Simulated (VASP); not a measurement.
# Bi2Rh (I4/mcm) in VASP: single point with r2SCAN

Aim: the single point of Bi2Rh with r2SCAN.

All numbers are computed with VASP 6.6.1; they aren't measurements. Logs are shortened: lines on timing, memory, paths and dates and some standing lists are left out, and cuts for length are marked.

## (1) Starting point

Symmetry: I4/mcm, No. 140, tetragonal system. The conventional cell has a = 6.814 Å, b = 6.814 Å, c = 6.021 Å, α = 90.00°, β = 90.00°, γ = 90.00°. Rh (site symmetry 422) has 8 Bi at 2.95 Å and 2 Rh at 3.01 Å as nearest neighbours. Bi (site symmetry m2m) is surrounded by 4 Rh at 2.95 Å and 1 Bi at 3.25 Å.

The cell was built by a generator and needn't be a form met in nature.

## (2) Single point, r2SCAN

POSCAR

```
Bi2Rh
1.0
   -3.4067758240      3.4067758240      3.0104716677
    3.4067758240     -3.4067758240      3.0104716677
    3.4067758240      3.4067758240     -3.0104716677
Rh Bi
2 4
Direct
    0.2500000000      0.2500000000      0.0000000000
    0.7500000000      0.7500000000      0.0000000000
    0.6687332424      0.1687332424      0.8374664848
    0.1687332424      0.3312667576      0.5000000000
    0.3312667576      0.8312667576      0.1625335152
    0.8312667576      0.6687332424      0.5000000000
```

INCAR.step1

```
SYSTEM = Bi2Rh
PREC = Accurate
ENCUT = 520
ISMEAR = -1
SIGMA = 0.05
LREAL = .False.
LASPH = .True.
NELM = 100
NBANDS = 54
GGA = PE
ALGO = Normal
EDIFF = 1E-4
LWAVE = .True.
LCHARG = .False.
```

INCAR.step2

```
SYSTEM = Bi2Rh
PREC = Accurate
ENCUT = 520
EDIFF = 1E-6
ISMEAR = -1
SIGMA = 0.05
LREAL = .False.
LASPH = .True.
NELM = 100
ALGO = Normal
ISIF = 2
LWAVE = .False.
LCHARG = .False.
METAGGA = R2SCAN
LMIXTAU = .True.
NBANDS = 54
ISTART = 1
```

KPOINTS

```
Automatic mesh
0
Gamma
  5 5 5
  0 0 0
```

Potentials or basis: VASP PAW PBE potentials, release 64 (Rh_pv, Bi_d).

The run is started by

```console
$ cat potpaw_PBE.64/Rh_pv/POTCAR potpaw_PBE.64/Bi_d/POTCAR > POTCAR
$ cp INCAR.step1 INCAR
$ mpirun -np 1 vasp_std > vasp.out
$ cp INCAR.step2 INCAR
$ mpirun -np 1 vasp_std > vasp.out
```

OUTCAR:

```text
SYSTEM = Bi2Rh
   PREC = Accurate
   ENCUT = 520
   EDIFF = 1E-6
   ISMEAR = -1
   LREAL = .False.
   LASPH = .True.
   NELM = 100
   ISIF = 2
   METAGGA = R2SCAN
   ISTART = 1

 ion  position               nearest neighbor table
   1  0.250  0.250  0.000-   5 2.95   3 2.95   4 2.95   4 2.95   6 2.95   6 2.95   5 2.95   3 2.95
                             2 3.01   2 3.01
   2  0.750  0.750  0.000-   5 2.95   3 2.95   6 2.95   6 2.95   4 2.95   4 2.95   3 2.95   5 2.95
                             1 3.01   1 3.01
   3  0.669  0.169  0.837-   1 2.95   2 2.95   1 2.95   2 2.95   5 3.25   5 3.39   5 3.39   6 3.58
                             4 3.58   4 3.58   6 3.58   6 3.79   4 3.79   4 3.79   6 3.79
   4  0.169  0.331  0.500-   2 2.95   1 2.95   1 2.95   2 2.95   6 3.25   6 3.39   6 3.39   3 3.58
                             5 3.58   5 3.58   3 3.58   3 3.79   5 3.79   3 3.79   5 3.79
   5  0.331  0.831  0.163-   1 2.95   2 2.95   1 2.95   2 2.95   3 3.25   3 3.39   3 3.39   6 3.58
                             4 3.58   6 3.58   4 3.58   4 3.79   6 3.79   6 3.79   4 3.79
   6  0.831  0.669  0.500-   1 2.95   2 2.95   2 2.95   1 2.95   4 3.25   4 3.39   4 3.39   5 3.58
                             3 3.58   3 3.58   5 3.58   5 3.79   3 3.79   3 3.79   5 3.79

  LATTYP: Found a body centered tetragonal cell.
 ALAT       =     6.8135516480
 C/A-ratio  =     0.8836717833

  Lattice vectors:

 A1 = (  -3.4067758240,   3.4067758240,   3.0104716677)
 A2 = (   3.4067758240,  -3.4067758240,   3.0104716677)
 A3 = (   3.4067758240,   3.4067758240,  -3.0104716677)

Analysis of symmetry for initial positions (statically):
=====================================================================
 Subroutine PRICEL returns:
 Original cell was already a primitive cell.

 Routine SETGRP: Setting up the symmetry group for a
 body centered tetragonal supercell.

 Subroutine GETGRP returns: Found 16 space group operations
 (whereof  8 operations were pure point group operations)
 out of a pool of 16 trial point group operations.

The static configuration has the point symmetry C_4h.
 The point group associated with its full space group is D_4h.

Analysis of symmetry for dynamics (positions and initial velocities):
=====================================================================
 Subroutine PRICEL returns:
 Original cell was already a primitive cell.

 Routine SETGRP: Setting up the symmetry group for a
 body centered tetragonal supercell.

 Subroutine GETGRP returns: Found 16 space group operations
 (whereof  8 operations were pure point group operations)
 out of a pool of 16 trial point group operations.

The dynamic configuration has the point symmetry C_4h.
 The point group associated with its full space group is D_4h.

 Subroutine INISYM returns: Found 16 space group operations
 (whereof  8 operations are pure point group operations),
 and found     1 'primitive' translations

----------------------------------------------------------------------------------------

                                     Primitive cell

  volume of cell :     139.7596

  direct lattice vectors                    reciprocal lattice vectors
    -3.406775824  3.406775824  3.010471668     0.000000000  0.146766334  0.166086931
     3.406775824 -3.406775824  3.010471668     0.146766334  0.000000000  0.166086931
     3.406775824  3.406775824 -3.010471668     0.146766334  0.146766334  0.000000000

  length of vectors
     5.681125126  5.681125126  5.681125126     0.221642111  0.221642111  0.207558941

  position of ions in fractional coordinates (direct lattice)
     0.250000000  0.250000000  0.000000000
     0.750000000  0.750000000  0.000000000
     0.668733242  0.168733242  0.837466485
     0.168733242  0.331266758  0.500000000
     0.331266758  0.831266758  0.162533515
     0.831266758  0.668733242  0.500000000

  ion indices of the primitive-cell ions
   primitive index   ion index
                 1           1
                 2           2
                 3           3
                 4           4
                 5           5
                 6           6

----------------------------------------------------------------------------------------

 KPOINTS: Automatic mesh

Automatic generation of k-mesh.
 Grid dimensions read from file:
 generate k-points for:    5    5    5

 Generating k-lattice:

  Cartesian coordinates                     Fractional coordinates (reciprocal lattice)
     0.000000000  0.029353267  0.033217386     0.200000000  0.000000000 -0.000000000
     0.029353267  0.000000000  0.033217386     0.000000000  0.200000000 -0.000000000
     0.029353267  0.029353267  0.000000000     0.000000000  0.000000000  0.200000000

  Length of vectors
     0.044328422  0.044328422  0.041511788

  Shift w.r.t. Gamma in fractional coordinates (k-lattice)
     0.000000000  0.000000000  0.000000000

 Subroutine IBZKPT returns following result:
 ===========================================

 Found     18 irreducible k-points:

 Following reciprocal coordinates:
            Coordinates               Weight
  0.000000  0.000000  0.000000      1.000000
  0.200000  0.000000  0.000000      8.000000
  0.400000  0.000000  0.000000      8.000000
  0.200000  0.200000  0.000000      8.000000
  0.400000  0.200000  0.000000     16.000000
 -0.400000  0.200000 -0.000000     16.000000
[... 10 lines left out ...]
 -0.400000  0.400000  0.400000      4.000000
 -0.400000 -0.400000  0.400000      2.000000
   k-points           NKPTS =     18   k-points in BZ     NKDIM =     18   number of bands    NBANDS=     54
   number of dos      NEDOS =    301   number of ions     NIONS =      6
   total plane-waves  NPLWV =  74088
   dimension x,y,z NGX =    42 NGY =   42 NGZ =   42
   dimension x,y,z NGXF=    84 NGYF=   84 NGZF=   84
   ions per type =               2   4
   NGX,Y,Z   is equivalent  to a cutoff of  12.29, 12.29, 12.29 a.u.
   NGXF,Y,Z  is equivalent  to a cutoff of  24.58, 24.58, 24.58 a.u.
 SYSTEM =  Bi2Rh
   PREC   = accura    normal or accurate (medium, high low for compatibility)
   ISTART =      1    job   : 0-new  1-cont  2-samecut
   ICHARG =      0    charge: 1-file 2-atom 10-const
   ISPIN  =      1    spin polarized calculation?
   LNONCOLLINEAR =      F non collinear calculations
   LSORBIT =      F    spin-orbit coupling
   LASPH  =      T    aspherical Exc in radial PAW
   ENCUT  =  520.0 eV  38.22 Ry    6.18 a.u.  10.56 10.56 10.56*2*pi/ulx,y,z
   NELM   =    100;   NELMIN=  2; NELMDL=  0     # of ELM steps
   EDIFF  = 0.1E-05   stopping-criterion for ELM
   LREAL  =      F    real-space projection
   EDIFFG = 0.1E-04   stopping-criterion for IOM
   NSW    =      0    number of steps for IOM
   IBRION =     -1    ionic relax: 0-MD 1-quasi-New 2-CG
   NFREE  =      0    steps in history (QN), initial steepest desc. (CG)
   ISIF   =      2    stress and relaxation
   ISYM   =      2    0-nonsym 1-usesym 2-fastsym
   POTIM  = 0.5000    time-step for ionic-motion
   TEBEG  =    0.0;   TEEND  =   0.0 temperature during run
   PSTRESS=    0.0 pullay stress
   NELECT =      90.0000    total number of electrons
   NUPDOWN=      -1.0000    fix difference up-down
   EMIN   =  10.00;   EMAX   =-10.00  energy-range for DOS
   EFERMI =   0.00;   METHOD = LEGACY
   ISMEAR =    -1;   SIGMA  =   0.05  broadening in eV -4-tet -1-fermi 0-gaus
   EFERMI_NEDOS =   21; number of points for ismear=-14 and -15
   IALGO  =     38    algorithm
   IMIX   =      4    mixing-type and parameters
     AMIX     =   0.40;   BMIX     =  1.00
     AMIX_MAG =   1.60;   BMIX_MAG =  1.00
  volume/ion in A,a.u.               =      23.29       157.19
  Fermi-wavevector in a.u.,A,eV,Ry     =   1.413715  2.671533 27.192459  1.998589
  Thomas-Fermi vector in A             =   2.535332
   LORBIT       =      0    0 simple, 1 ext, 2 COOP (PROOUT), +10 PAW based schemes
   METAGGA = R2SCAN    functional components
   LHFCALC =     F    Hartree Fock is set to
   AEXX    =    0.0000 exact exchange contribution
   IVDW    =     0    specifies the selected vdW correction
   LEPSILON=     F    determine dielectric tensor
   LRPA    =     F    only Hartree local field effects (RPA)
 non-spin polarized calculation
  energy-cutoff  :      520.00
  volume of cell :      139.76
 maximum number of plane-waves:      3788
 NGX is ok and might be reduce to    42
   NGX = 21   NGY = 21   NGZ = 21

 number of electron      90.0000015 magnetization

 Free energy of the ion-electron system (eV)
  ---------------------------------------------------
  ext. energy  EPLUGINS =         0.00000000
  ---------------------------------------------------
  free energy    TOTEN  =      -282.52164982 eV

  energy without entropy =     -282.49331697  energy(sigma->0) =     -282.50748340

 E-fermi :   9.5565     XC(G=0): -12.3137

 val. band max:        9.5295441526   @ k =   0.4000   0.0000   0.0000
 cond. band min:       9.6294964916   @ k =  -0.4000   0.4000   0.4000
 fundamental gap:      0.0999523391
 Fermi energy:         9.5565446552

 k-point     1 :       0.0000    0.0000    0.0000
  band No.  band energies     occupation
      1     -37.7502      2.00000
      2     -37.7265      2.00000
      3     -37.7265      2.00000
      4     -37.7135      2.00000
      5     -37.7135      2.00000
      6     -37.6174      2.00000
[... 46 lines left out ...]
     53      13.7042      0.00000
     54      14.0410      0.00000

 k-point     2 :       0.2000    0.0000    0.0000
  band No.  band energies     occupation
      1     -37.7377      2.00000
      2     -37.7253      2.00000
      3     -37.7253      2.00000
      4     -37.7148      2.00000
      5     -37.7148      2.00000
      6     -37.6302      2.00000
[... 46 lines left out ...]
     53      13.7362      0.00000
     54      14.9728      0.00000

 k-point     3 :       0.4000    0.0000    0.0000
  band No.  band energies     occupation
      1     -37.7221      2.00000
      2     -37.7221      2.00000
      3     -37.7181      2.00000
      4     -37.7181      2.00000
      5     -37.7047      2.00000
      6     -37.6637      2.00000
[... 46 lines left out ...]
     53      14.8851      0.00000
     54      15.4980      0.00000
[... 742 lines left out ...]
 k-point    17 :      -0.4000    0.4000    0.4000
  band No.  band energies     occupation
      1     -37.7507      2.00000
      2     -37.7271      2.00000
      3     -37.7271      2.00000
      4     -37.7135      2.00000
      5     -37.7135      2.00000
      6     -37.6175      2.00000
[... 46 lines left out ...]
     53      15.5132      0.00000
     54      15.9630      0.00000

 k-point    18 :      -0.4000   -0.4000    0.4000
  band No.  band energies     occupation
      1     -37.7381      2.00000
      2     -37.7258      2.00000
      3     -37.7258      2.00000
      4     -37.7148      2.00000
      5     -37.7148      2.00000
      6     -37.6303      2.00000
[... 46 lines left out ...]
     53      15.1825      0.00000
     54      16.3320      0.00000

------------------------ aborting loop because EDIFF is reached ----------------------------------------

  FORCE on cell =-STRESS in cart. coord.  units (eV):
  Direction    XX          YY          ZZ          XY          YZ          ZX
  --------------------------------------------------------------------------------------
  -------------------------------------------------------------------------------------
  Total        0.1831267      0.1831267      0.1642005      0.0000000     -0.0000000      0.0000000
  in kB        2.0993298      2.0993298      1.8823632      0.0000000     -0.0000000      0.0000000
  external PRESSURE =       2.0270076 kB  Pullay stress =       0.0000000 kB

 VOLUME and BASIS-vectors are now :
 -----------------------------------------------------------------------------
  energy-cutoff  :      520.00
  volume of cell :      139.76
      direct lattice vectors                 reciprocal lattice vectors
    -3.406775824  3.406775824  3.010471668     0.000000000  0.146766334  0.166086931
     3.406775824 -3.406775824  3.010471668     0.146766334  0.000000000  0.166086931
     3.406775824  3.406775824 -3.010471668     0.146766334  0.146766334  0.000000000

 POSITION                                       TOTAL-FORCE (eV/Angst)
 -----------------------------------------------------------------------------------
      0.00000      0.00000      1.50524         0.000000     -0.000000      0.000000
      0.00000      0.00000      4.51571         0.000000     -0.000000      0.000000
      1.14967      4.55645      0.00000        -0.009893     -0.009893      0.000000
      2.25710      1.14967      0.00000         0.009893     -0.009893      0.000000
      2.25710     -1.14967      3.01047         0.009893      0.009893     -0.000000
      1.14967      2.25710      3.01047        -0.009893      0.009893      0.000000
 -----------------------------------------------------------------------------------
    total drift:                               -0.000000      0.000000     -0.000000

  FREE ENERGIE OF THE ION-ELECTRON SYSTEM (eV)
  ---------------------------------------------------
  free  energy   TOTEN  =      -282.5216498194 eV

  energy  without entropy=     -282.4933169726  energy(sigma->0) =     -282.50748340
```

It took 5.3 min on 1 thread of AMD EPYC 9R45 (Zen 5), shared host; peak memory 0.31 GiB.

Results:

- Free energy: -282.5216 eV
- Pressure: 0.2 GPa
- Largest force: 0.014 eV/Å
- Band gap on the k mesh: none (metal or under the smearing width)

Forces in eV/Å, atoms in the order of the input:
```
Rh   0.000  0.000  0.000
Rh   0.000  0.000  0.000
Bi  -0.010 -0.010  0.000
Bi   0.010 -0.010  0.000
Bi   0.010  0.010  0.000
Bi  -0.010  0.010  0.000
```

Levels at points of the mesh, in eV from the Fermi level:
```tsv
k point	band 42	band 43	band 44	band 45	band 46	band 47	band 48	band 49
(0.00, 0.00, 0.00)	-1.38	-1.14	-1.14	-0.86	-0.86	-0.17	0.49	3.18
```

Caveat: the PAW data sets were made with another functional, which shifts forces and pressure a little; spin-orbit coupling is left out, which moves the levels of the heavy elements.
